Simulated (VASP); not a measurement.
# AlOs (Pm-3m) in VASP: electric field gradients with PBEsol

Aim: the electric field gradients of AlOs with PBEsol.

Everything below comes from runs of VASP 6.6.1. Logs are shortened: lines on timing, memory, paths and dates and some standing lists are left out, and cuts for length are marked.

## 1. The cell of the first run

Symmetry: Pm-3m, No. 221, cubic system. The conventional cell has a = 2.993 Å, b = 2.993 Å, c = 2.993 Å, α = 90.00°, β = 90.00°, γ = 90.00°. Within 3.4 Å of Al (site symmetry m-3m) lie 8 Os at 2.59 Å and 6 Al at 2.99 Å. Os (site symmetry m-3m) has 8 Al at 2.59 Å and 6 Os at 2.99 Å within 3.4 Å.

## 2. Electric field gradients, PBEsol

INCAR

```
ALGO = Normal
EDIFF = 1E-8
ENCUT = 520
GGA = PS
ISIF = 2
ISMEAR = -1
LASPH = True
LCHARG = False
LEFG = True
LREAL = False
LWAVE = False
NBANDS = 12
NELM = 100
PREC = Accurate
SIGMA = 0.05
```

KPOINTS

```
k-points
0
Gamma
  14 14 14
```

POSCAR

```
AlOs
1.0
    2.9927812610      0.0000000000      0.0000000000
    0.0000000000      2.9927812610      0.0000000000
    0.0000000000      0.0000000000      2.9927812610
Al Os
1 1
Direct
    0.0000000000      0.0000000000      0.0000000000
    0.5000000000      0.5000000000      0.5000000000
```

Potentials or basis: VASP PAW PBE potentials, release 64 (Al, Os).

Launch:

```
cat potpaw_PBE.64/Al/POTCAR potpaw_PBE.64/Os/POTCAR > POTCAR
mpirun -np 1 vasp_std > vasp.out
```

OUTCAR:

```text
EDIFF = 1E-8
   ENCUT = 520
   GGA = PS
   ISIF = 2
   ISMEAR = -1
   LASPH = True
   LREAL = False
   NELM = 100
   PREC = Accurate

 ion  position               nearest neighbor table
   1  0.000  0.000  0.000-   2 2.59   2 2.59   2 2.59   2 2.59   2 2.59   2 2.59   2 2.59   2 2.59

   2  0.500  0.500  0.500-   1 2.59   1 2.59   1 2.59   1 2.59   1 2.59   1 2.59   1 2.59   1 2.59

  LATTYP: Found a simple cubic cell.
 ALAT       =     2.9927812610

  Lattice vectors:

 A1 = (   2.9927812610,   0.0000000000,   0.0000000000)
 A2 = (   0.0000000000,   2.9927812610,   0.0000000000)
 A3 = (   0.0000000000,   0.0000000000,   2.9927812610)

Analysis of symmetry for initial positions (statically):
=====================================================================
 Subroutine PRICEL returns:
 Original cell was already a primitive cell.

 Routine SETGRP: Setting up the symmetry group for a
 simple cubic supercell.

 Subroutine GETGRP returns: Found 48 space group operations
 (whereof 48 operations were pure point group operations)
 out of a pool of 48 trial point group operations.

The static configuration has the point symmetry O_h .

Analysis of symmetry for dynamics (positions and initial velocities):
=====================================================================
 Subroutine PRICEL returns:
 Original cell was already a primitive cell.

 Routine SETGRP: Setting up the symmetry group for a
 simple cubic supercell.

 Subroutine GETGRP returns: Found 48 space group operations
 (whereof 48 operations were pure point group operations)
 out of a pool of 48 trial point group operations.

The dynamic configuration has the point symmetry O_h .

 Subroutine INISYM returns: Found 48 space group operations
 (whereof 48 operations are pure point group operations),
 and found     1 'primitive' translations

----------------------------------------------------------------------------------------

                                     Primitive cell

  volume of cell :      26.8056

  direct lattice vectors                    reciprocal lattice vectors
     2.992781261  0.000000000  0.000000000     0.334137350  0.000000000  0.000000000
     0.000000000  2.992781261  0.000000000     0.000000000  0.334137350  0.000000000
     0.000000000  0.000000000  2.992781261     0.000000000  0.000000000  0.334137350

  length of vectors
     2.992781261  2.992781261  2.992781261     0.334137350  0.334137350  0.334137350

  position of ions in fractional coordinates (direct lattice)
     0.000000000  0.000000000  0.000000000
     0.500000000  0.500000000  0.500000000

  ion indices of the primitive-cell ions
   primitive index   ion index
                 1           1
                 2           2

----------------------------------------------------------------------------------------

 KPOINTS: k-points

Automatic generation of k-mesh.
 Grid dimensions read from file:
 generate k-points for:   14   14   14

 Generating k-lattice:

  Cartesian coordinates                     Fractional coordinates (reciprocal lattice)
     0.023866954  0.000000000  0.000000000     0.071428571  0.000000000  0.000000000
     0.000000000  0.023866954  0.000000000     0.000000000  0.071428571  0.000000000
     0.000000000  0.000000000  0.023866954     0.000000000  0.000000000  0.071428571

  Length of vectors
     0.023866954  0.023866954  0.023866954

  Shift w.r.t. Gamma in fractional coordinates (k-lattice)
     0.000000000  0.000000000  0.000000000

 Subroutine IBZKPT returns following result:
 ===========================================

 Found    120 irreducible k-points:

 Following reciprocal coordinates:
            Coordinates               Weight
  0.000000  0.000000  0.000000      1.000000
  0.071429  0.000000  0.000000      6.000000
  0.142857  0.000000  0.000000      6.000000
  0.214286  0.000000  0.000000      6.000000
  0.285714  0.000000  0.000000      6.000000
  0.357143  0.000000  0.000000      6.000000
[... 16 lines left out ...]
  0.285714  0.214286  0.000000     24.000000
  0.357143  0.214286  0.000000     24.000000
 [... further k-points ...]
   k-points           NKPTS =    120   k-points in BZ     NKDIM =    120   number of bands    NBANDS=     12
   number of dos      NEDOS =    301   number of ions     NIONS =      2
   total plane-waves  NPLWV =  13824
   dimension x,y,z NGX =    24 NGY =   24 NGZ =   24
   dimension x,y,z NGXF=    48 NGYF=   48 NGZF=   48
   ions per type =               1   1
   NGX,Y,Z   is equivalent  to a cutoff of  13.33, 13.33, 13.33 a.u.
   NGXF,Y,Z  is equivalent  to a cutoff of  26.66, 26.66, 26.66 a.u.
 SYSTEM =  unknown system
   PREC   = accura    normal or accurate (medium, high low for compatibility)
   ISTART =      0    job   : 0-new  1-cont  2-samecut
   ICHARG =      2    charge: 1-file 2-atom 10-const
   ISPIN  =      1    spin polarized calculation?
   LNONCOLLINEAR =      F non collinear calculations
   LSORBIT =      F    spin-orbit coupling
   LASPH  =      T    aspherical Exc in radial PAW
   ENCUT  =  520.0 eV  38.22 Ry    6.18 a.u.   5.56  5.56  5.56*2*pi/ulx,y,z
   NELM   =    100;   NELMIN=  2; NELMDL= -5     # of ELM steps
   EDIFF  = 0.1E-07   stopping-criterion for ELM
   LREAL  =      F    real-space projection
   EDIFFG = 0.1E-06   stopping-criterion for IOM
   NSW    =      0    number of steps for IOM
   IBRION =     -1    ionic relax: 0-MD 1-quasi-New 2-CG
   NFREE  =      0    steps in history (QN), initial steepest desc. (CG)
   ISIF   =      2    stress and relaxation
   ISYM   =      2    0-nonsym 1-usesym 2-fastsym
   POTIM  = 0.5000    time-step for ionic-motion
   TEBEG  =    0.0;   TEEND  =   0.0 temperature during run
   PSTRESS=    0.0 pullay stress
   NELECT =      11.0000    total number of electrons
   NUPDOWN=      -1.0000    fix difference up-down
   EMIN   =  10.00;   EMAX   =-10.00  energy-range for DOS
   EFERMI =   0.00;   METHOD = LEGACY
   ISMEAR =    -1;   SIGMA  =   0.05  broadening in eV -4-tet -1-fermi 0-gaus
   EFERMI_NEDOS =   21; number of points for ismear=-14 and -15
   IALGO  =     38    algorithm
   IMIX   =      4    mixing-type and parameters
     AMIX     =   0.40;   BMIX     =  1.00
     AMIX_MAG =   1.60;   BMIX_MAG =  1.00
  volume/ion in A,a.u.               =      13.40        90.45
  Fermi-wavevector in a.u.,A,eV,Ry     =   1.216552  2.298950 20.136612  1.479999
  Thomas-Fermi vector in A             =   2.351902
   LORBIT       =      0    0 simple, 1 ext, 2 COOP (PROOUT), +10 PAW based schemes
   GGA     = PS    functional components
   LHFCALC =     F    Hartree Fock is set to
   AEXX    =    0.0000 exact exchange contribution
   IVDW    =     0    specifies the selected vdW correction
   LEPSILON=     F    determine dielectric tensor
   LRPA    =     F    only Hartree local field effects (RPA)
 non-spin polarized calculation
  energy-cutoff  :      520.00
  volume of cell :       26.81
 maximum number of plane-waves:       739
 NGX is ok and might be reduce to    24
   NGX = 11   NGY = 11   NGZ = 11

 number of electron      11.0000001 magnetization

 Free energy of the ion-electron system (eV)
  ---------------------------------------------------
  ext. energy  EPLUGINS =         0.00000000
  ---------------------------------------------------
  free energy    TOTEN  =       -17.08798361 eV

  energy without entropy =      -17.07776653  energy(sigma->0) =      -17.08287507

 E-fermi :   8.9386     XC(G=0): -12.7403

 val. band max:        8.9290782244   @ k =   0.0714   0.0714   0.0714
 cond. band min:       8.9757509635   @ k =   0.3571   0.1429   0.0714
 fundamental gap:      0.0466727391
 Fermi energy:         8.9385949327

 k-point     1 :       0.0000    0.0000    0.0000
  band No.  band energies     occupation
      1      -2.0171      2.00000
      2       4.7358      2.00000
      3       4.7358      2.00000
      4       9.3736      0.00033
      5       9.3736      0.00033
      6       9.3736      0.00033
      7      14.5948      0.00000
      8      14.5948      0.00000
      9      14.5948      0.00000
     10      20.5328      0.00000
     11      20.5328      0.00000
     12      22.2567      0.00000

 k-point     2 :       0.0714    0.0000    0.0000
  band No.  band energies     occupation
      1      -1.9116      2.00000
      2       4.7744      2.00000
      3       4.7775      2.00000
      4       9.2011      0.01044
      5       9.2011      0.01044
      6       9.3898      0.00024
      7      14.1331      0.00000
      8      14.8366      0.00000
      9      14.8366      0.00000
     10      20.2056      0.00000
     11      20.8195      0.00000
     12      22.6612      0.00000

 k-point     3 :       0.1429    0.0000    0.0000
  band No.  band energies     occupation
      1      -1.6008      2.00000
      2       4.8693      2.00000
      3       4.8854      2.00000
      4       8.7779      1.92265
      5       8.7779      1.92265
      6       9.4356      0.00010
      7      13.1489      0.00000
      8      15.4671      0.00000
      9      15.4671      0.00000
     10      19.4007      0.00000
     11      21.1966      0.00000
     12      23.9686      0.00000
[... 286 lines left out ...]
 k-point    23 :       0.2857    0.2143    0.0000
  band No.  band energies     occupation
      1       0.3830      2.00000
      2       4.7796      2.00000
      3       5.6918      2.00000
      4       6.9761      2.00000
      5       7.9489      2.00000
      6       8.6114      1.99712
      7      12.3706      0.00000
      8      14.4394      0.00000
      9      18.2178      0.00000
     10      18.8870      0.00000
     11      22.8870      0.00000
     12      23.9852      0.00000

 k-point    24 :       0.3571    0.2143    0.0000
  band No.  band energies     occupation
      1       1.1083      2.00000
      2       4.2325      2.00000
      3       5.9066      2.00000
      4       6.9869      2.00000
      5       7.6047      2.00000
      6       8.6805      1.98861
      7      11.8327      0.00000
      8      15.0879      0.00000
      9      17.6981      0.00000
     10      19.7633      0.00000
     11      21.5897      0.00000
     12      23.0993      0.00000

 [... further k-points ...]
[... 5 lines left out ...]
  --------------------------------------------------------------------------------------
  -------------------------------------------------------------------------------------
  Total        0.0822274      0.0822274      0.0822274     -0.0000000      0.0000000     -0.0000000
  in kB        4.9147562      4.9147562      4.9147562     -0.0000000      0.0000000     -0.0000000
  external PRESSURE =       4.9147562 kB  Pullay stress =       0.0000000 kB

 VOLUME and BASIS-vectors are now :
 -----------------------------------------------------------------------------
  energy-cutoff  :      520.00
  volume of cell :       26.81
      direct lattice vectors                 reciprocal lattice vectors
     2.992781261  0.000000000  0.000000000     0.334137350  0.000000000  0.000000000
     0.000000000  2.992781261  0.000000000     0.000000000  0.334137350  0.000000000
     0.000000000  0.000000000  2.992781261     0.000000000  0.000000000  0.334137350

 POSITION                                       TOTAL-FORCE (eV/Angst)
 -----------------------------------------------------------------------------------
      0.00000      0.00000      0.00000         0.000000      0.000000      0.000000
      1.49639      1.49639      1.49639         0.000000      0.000000      0.000000
 -----------------------------------------------------------------------------------
    total drift:                                0.000000     -0.000000     -0.000000

  FREE ENERGIE OF THE ION-ELECTRON SYSTEM (eV)
  ---------------------------------------------------
  free  energy   TOTEN  =       -17.0879836085 eV

  energy  without entropy=      -17.0777665251  energy(sigma->0) =      -17.08287507

 Electric field gradients (V/A^2)
---------------------------------------------------------------------
 ion       V_xx      V_yy      V_zz      V_xy      V_xz      V_yz
---------------------------------------------------------------------
   1      -0.000    -0.000     0.000     0.000     0.000    -0.000
   2       0.000     0.000    -0.000    -0.000    -0.000    -0.000
---------------------------------------------------------------------

 Electric field gradients after diagonalization (V/A^2)
 (convention: |V_zz| > |V_xx| > |V_yy|)
----------------------------------------------------------------------
 ion       V_xx      V_yy      V_zz     asymmetry (V_yy - V_xx)/ V_zz
----------------------------------------------------------------------
   1      -0.000    -0.000     0.000       0.053
   2       0.000     0.000    -0.000       0.178
----------------------------------------------------------------------

           NMR quadrupolar parameters

 Cq : quadrupolar parameter    Cq=e*Q*V_zz/h
 eta: asymmetry parameters     (V_yy - V_xx)/ V_zz
 Q  : nuclear electric quadrupole moment in mb (millibarn)
----------------------------------------------------------------------
 ion       Cq(MHz)       eta       Q (mb)
----------------------------------------------------------------------
   1       0.000       0.053       1.000
   2      -0.000       0.178       1.000
----------------------------------------------------------------------
```

Wall time 29 s (1 thread of Intel Xeon 8259CL, shared host); peak memory 0.17 GiB.

Results:

```
Free energy                             : -17.0880 eV
Pressure                                : 0.5 GPa
Band gap on the k mesh                  : zero (an odd number of electrons rules out a gap without spin polarisation)
Largest electric field gradient by atom : under 0.05 V/Å² on every atom
```

Caveat: the PAW data sets were made with another functional, which shifts forces and pressure a little; spin-orbit coupling is left out, which moves the levels of the heavy elements.

The gap in the log of VASP goes by the Fermi energy; the results here count the filled bands.